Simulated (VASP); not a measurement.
An input for Quantum ESPRESSO's pw.x (written as the equivalent of a VASP run, and not itself run):

```
&CONTROL
  calculation = 'scf'
  pseudo_dir = './pseudo'
  outdir = './out'
  tprnfor = .true.
  tstress = .true.
/
&SYSTEM
  ibrav = 0
  nat = 3
  ntyp = 2
  ecutwfc = 84
  occupations = 'smearing'
  smearing = 'methfessel-paxton'
  degauss = 0.00735
  input_dft = 'pbesol'
/
&ELECTRONS
  conv_thr = 7.3e-09
  electron_maxstep = 100
/
ATOMIC_SPECIES
  Mg 24.305 Mg.upf
  Sn 118.710 Sn.upf
CELL_PARAMETERS angstrom
    -0.0000000    3.3714256    3.3714256
     3.3714256   -0.0000000    3.3714256
     3.3714256    3.3714256    0.0000000
ATOMIC_POSITIONS crystal
  Mg   0.2500000  0.2500000  0.2500000
  Mg   0.7574153  0.7425847  0.7574153
  Sn   0.0000000  1.0000000  1.0000000
K_POINTS automatic
  8 8 8 0 0 0
```

Task: Translate this input to VASP (INCAR, KPOINTS, POSCAR, choice of POTCAR).

Result: Several could match; the one computed here: 
INCAR:
```
SYSTEM = Mg2Sn
PREC = Accurate; ENCUT = 480; LREAL = .False.
LASPH = .True.
EDIFF = 1E-7; NELM = 100; ALGO = Normal
LMAXMIX = 4
ISMEAR = 1; SIGMA = 0.1
GGA = PS
ISIF = 2
LWAVE = .False.; LCHARG = .False.
```

POSCAR:
```
Mg2Sn
6.7428510
  0.0000000000   0.5000000186   0.5000000186
  0.5000000186   0.0000000000   0.5000000186
  0.5000000186   0.5000000186   0.0000000000
Mg Sn
2 1
Direct
  0.2500000000   0.2500000000   0.2500000000
  0.7574152607   0.7425847393   0.7574152607
  0.0000000000   1.0000000000   1.0000000000
```

### KPOINTS
```
Automatic
0
gamma
  8 8 8
0 0 0
```

POTCAR, in this order: Mg Sn_d (PBE.64 set). Program: vasp_std.

What does not carry over: the potentials are each code's own (VASP's PAW set, PseudoDojo norm-conserving files in pw.x), so ENCUT and ecutwfc are chosen apart and not converted; conv_thr bounds pw.x's estimated SCF error, while EDIFF bounds the energy change between steps.

The compound is Mg2Sn in the antifluorite structure. This cell was strained or had an atom moved on purpose.
